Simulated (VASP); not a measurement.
Method: PBE GGA, VASP's PBE PAW potentials (set 64) (plane waves; VASP).

The input files of a VASP run:

INCAR:
```
SYSTEM=Os16HO
PREC=Normal; ENCUT=400; LREAL=.FALSE.
LASPH=.TRUE.
EDIFF=1E-6; NELM=100; NELMIN=4
ALGO=Normal; LMAXMIX=6
ISMEAR=1; SIGMA=0.1
GGA=PE
LWAVE=.FALSE.; LCHARG=.FALSE.; LORBIT=11
LVHAR=.TRUE.
DIPOL=0.5 0.5 0.5
LDIPOL=.TRUE.; IDIPOL=3
```

**POSCAR**
```
Os16HO
1
    5.5108435923     0.0000000000     0.0000000000
    2.7554223008     4.7725307101     0.0000000000
    0.0000000000     0.0000000000    20.5823898804
Os O H
16 1 1
Direct
  0.8373321503   0.3313334249   0.3443744557
  0.3313334249   0.3313334249   0.3443744557
  0.8333330000   0.8333330000   0.3438170472
  0.3313334249   0.8373321503   0.3443744557
  0.9997740271   0.9997740271   0.4461018702
  0.5004519458   0.9997740271   0.4461018702
  0.9997740271   0.5004519458   0.4461018702
  0.5000000000   0.5000000000   0.4462335294
  0.8334790311   0.3332599845   0.5510387671
  0.3332599845   0.3332599845   0.5510387671
  0.8333330000   0.8333330000   0.5519831332
  0.3332599845   0.8334790311   0.5510387671
  0.9966038721   0.9966038721   0.6542785461
  0.5067922558   0.9966038721   0.6542785461
  0.9966038721   0.5067922558   0.6542785461
  0.5000000000   0.5000000000   0.6531665463
  0.1666670000   0.1666670000   0.7290073331
  0.1666670000   0.1666670000   0.7757164937
```

**KPOINTS**
```
Automatic mesh
0
Gamma
6 6 1
0 0 0
```

POTCAR, in this order: Os O H (PBE.64 set). Program: vasp_std. Read from the step before: WAVECAR.

The run wrote:

File OSZICAR:
```
       N       E                     dE             d eps       ncg     rms          rms(c)
DAV:   1    -0.180649716365E+03   -0.18065E+03   -0.28714E-02  2252   0.673E-01    0.523E-01
DAV:   2    -0.181626901155E+03   -0.97718E+00   -0.38664E+00  2260   0.839E+00    0.584E+00
DAV:   3    -0.180632086178E+03    0.99481E+00   -0.29969E+00  2252   0.750E+00    0.259E-01
DAV:   4    -0.180642526280E+03   -0.10440E-01   -0.10976E-01  1803   0.802E-01    0.178E-01
DAV:   5    -0.180642148438E+03    0.37784E-03   -0.52263E-03  1756   0.335E-01    0.773E-02
DAV:   6    -0.180642130805E+03    0.17633E-04   -0.72627E-04  1836   0.116E-01    0.477E-02
DAV:   7    -0.180642111078E+03    0.19727E-04   -0.11649E-04  1923   0.499E-02    0.353E-02
DAV:   8    -0.180642105166E+03    0.59113E-05   -0.25650E-05  1844   0.217E-02    0.277E-02
DAV:   9    -0.180642098912E+03    0.62543E-05   -0.18072E-05  1818   0.189E-02    0.207E-02
DAV:  10    -0.180642092318E+03    0.65942E-05   -0.19319E-05  1771   0.178E-02    0.876E-03
DAV:  11    -0.180642092056E+03    0.26229E-06   -0.13527E-05  1764   0.138E-02    0.504E-03
DAV:  12    -0.180642092039E+03    0.16911E-07   -0.21188E-06   940   0.757E-03
   1 F= -.18064209E+03 E0= -.18064262E+03  d E =0.157088E-02
```

**OUTCAR**
```
------------------------ aborting loop because EDIFF is reached ----------------------------------------
  FORCE on cell =-STRESS in cart. coord.  units (eV):
  Direction    XX          YY          ZZ          XY          YZ          ZX
  --------------------------------------------------------------------------------------
  Total      -16.3250793    -16.3250804      3.3346979     -0.0000017     -0.0000000      0.0000000
  in kB      -48.3173676    -48.3173709      9.8697117     -0.0000051     -0.0000000      0.0000000
  external PRESSURE =     -28.9216756 kB  Pullay stress =       0.0000000 kB
  volume of cell :      541.33
      direct lattice vectors                 reciprocal lattice vectors
     5.510843592  0.000000000  0.000000000     0.181460421 -0.104766239  0.000000000
     2.755422301  4.772530710  0.000000000     0.000000000  0.209532439  0.000000000
     0.000000000  0.000000000 20.582389880     0.000000000  0.000000000  0.048585223
 POSITION                                       TOTAL-FORCE (eV/Angst)
 -----------------------------------------------------------------------------------
      5.52737      1.58130      7.08805        -0.016291      0.009406     -0.197341
      2.73889      1.58130      7.08805         0.016291      0.009406     -0.197341
      6.88855      3.97711      7.07658        -0.000000      0.000000     -0.055622
      4.13313      3.99619      7.08805        -0.000000     -0.018811     -0.197341
      8.26440      4.77145      9.18184        -0.139650     -0.080627     -0.011455
      5.51271      4.77145      9.18184         0.139650     -0.080627     -0.011455
      6.88855      2.38842      9.18184         0.000000      0.161254     -0.011455
      4.13313      2.38627      9.18455        -0.000000      0.000000      0.054226
      5.51144      1.59049     11.34169        -0.058701      0.033891      0.070342
      2.75482      1.59049     11.34169         0.058701      0.033891      0.070342
      6.88855      3.97711     11.36113        -0.000000      0.000000      0.198890
      4.13313      3.97780     11.34169        -0.000000     -0.067782      0.070342
      8.23819      4.75632     13.46662         0.251030      0.144932     -0.039914
      5.53892      4.75632     13.46662        -0.251030      0.144932     -0.039914
      6.88855      2.41868     13.46662        -0.000000     -0.289865     -0.039914
      4.13313      2.38627     13.44373        -0.000000      0.000000      0.064213
      1.37771      0.79542     15.00471        -0.000000      0.000000     -0.364688
      1.37771      0.79542     15.96610        -0.000000      0.000000      0.638083
 -----------------------------------------------------------------------------------
    total drift:                                0.003813      0.002204      0.000209
  FREE ENERGIE OF THE ION-ELECTRON SYSTEM (eV)
  ---------------------------------------------------
  free  energy   TOTEN  =      -180.6420920387 eV

  energy  without entropy=     -180.6436629169  energy(sigma->0) =     -180.64261566

 total charge

# of ion       s       p       d       tot
------------------------------------------
    1        0.650   0.595   5.933   7.179
    2        0.650   0.595   5.933   7.179
    3        0.648   0.586   5.935   7.169
    4        0.650   0.595   5.933   7.179
    5        0.661   0.778   6.022   7.461
    6        0.661   0.778   6.022   7.461
    7        0.661   0.778   6.022   7.461
    8        0.659   0.778   6.015   7.451
    9        0.656   0.770   6.012   7.439
   10        0.656   0.770   6.012   7.439
   11        0.666   0.783   6.053   7.503
   12        0.656   0.770   6.012   7.439
   13        0.626   0.615   5.954   7.194
   14        0.626   0.615   5.954   7.194
   15        0.626   0.615   5.954   7.194
   16        0.648   0.576   5.979   7.203
   17        1.571   3.545   0.000   5.116
   18        0.624   0.124   0.000   0.748
--------------------------------------------------
tot         12.596  14.667  95.748 123.011
```
(Selected blocks of OUTCAR.)

The run did not end as a converged relaxation.  At this cut-off the stress carries a Pulay error, which pulls relaxed volumes low.

The cell is a thin slab with vacuum, built from Os (hcp): (001) face, OH adsorbed.
